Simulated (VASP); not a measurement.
A convergence study with VASP on FePt (L1_0): a few settings are varied, all else stays as given below, so the limit is that of these other settings. The cell's lengths are 1 % over those of the tabulated start and one atom is moved, so it is off equilibrium.

```
FePt
1.0
    2.74720     0.00000     0.00000
    0.00000     2.74720     0.00000
    0.00000     0.00000     3.74710
Fe Pt
1 1
Direct
  0.00000   0.00000   0.00000
  0.52206   0.50000   0.50000
```
Starting moments (μB, in the order of the record's atoms Fe Pt): 3.0 0.0.

Calculation: PBE GGA, VASP's PBE PAW potentials (set 64) (plane waves; VASP 6.6.1). The last row used: 550 eV cut-off, 11×11×8 Γ-centred mesh, first-order Methfessel-Paxton smearing of 0.10 eV, potentials Fe Pt.

| setting | E (eV/atom) | pressure (GPa) | largest force (eV/Å) | moment (μB) | electronic steps |
|---|---|---|---|---|---|
| ALGO = Normal, EDIFF = 1E-2 | -7.3982 | 0.40 | 0.231 | 3.326 | 10 |
| ALGO = Normal, EDIFF = 1E-3 | -7.3981 | -1.80 | 0.230 | 3.317 | 11 |
| ALGO = Normal, EDIFF = 1E-4 | -7.3981 | -2.09 | 0.229 | 3.318 | 13 |
| ALGO = Normal, EDIFF = 1E-5 | -7.3981 | -2.05 | 0.229 | 3.318 | 13 |
| ALGO = Normal, EDIFF = 1E-6 | -7.3981 | -1.93 | 0.229 | 3.320 | 15 |
| ALGO = Normal, EDIFF = 1E-7 | -7.3981 | -1.89 | 0.229 | 3.320 | 16 |
| ALGO = Normal, EDIFF = 1E-8 | -7.3981 | -1.88 | 0.229 | 3.320 | 19 |
| ALGO = Normal, EDIFF = 1E-9 | -7.3981 | -1.88 | 0.229 | 3.320 | 21 |
| ALGO = Fast, EDIFF = 1E-2 | -7.3981 | -1.37 | 0.235 | 3.317 | 11 |
| ALGO = Fast, EDIFF = 1E-3 | -7.3981 | -0.82 | 0.234 | 3.317 | 11 |
| ALGO = Fast, EDIFF = 1E-4 | -7.3981 | -0.89 | 0.234 | 3.312 | 12 |
| ALGO = Fast, EDIFF = 1E-5 | -7.3981 | -1.99 | 0.230 | 3.320 | 15 |
| ALGO = Fast, EDIFF = 1E-6 | -7.3981 | -1.91 | 0.230 | 3.320 | 16 |
| ALGO = Fast, EDIFF = 1E-7 | -7.3981 | -1.88 | 0.229 | 3.320 | 18 |
| ALGO = Fast, EDIFF = 1E-8 | -7.3981 | -1.88 | 0.229 | 3.320 | 21 |
| ALGO = Fast, EDIFF = 1E-9 | -7.3981 | -1.88 | 0.229 | 3.320 | 21 |
| ALGO = All, EDIFF = 1E-3 | -7.3977 | -2.68 | 0.224 | 3.304 | 16 |
| ALGO = All, EDIFF = 1E-4 | -7.3980 | -1.76 | 0.229 | 3.315 | 19 |
| ALGO = All, EDIFF = 1E-5 | -7.3981 | -1.82 | 0.229 | 3.320 | 23 |
| ALGO = All, EDIFF = 1E-6 | -7.3981 | -1.89 | 0.230 | 3.320 | 25 |
| ALGO = All, EDIFF = 1E-7 | -7.3981 | -1.88 | 0.229 | 3.320 | 27 |
| ALGO = All, EDIFF = 1E-8 | -7.3981 | -1.88 | 0.229 | 3.320 | 30 |
| ALGO = All, EDIFF = 1E-9 | -7.3981 | -1.88 | 0.229 | 3.320 | 31 |

Left out are rungs that failed or repeat a setting and relaxations that didn't move; long series are thinned to 24 rows.

The compound is FePt in the L1_0 structure. The cell was not relaxed at this level, it is distorted from the ideal structure. The spin order is the one that the start imposed; others were not tried in this run.
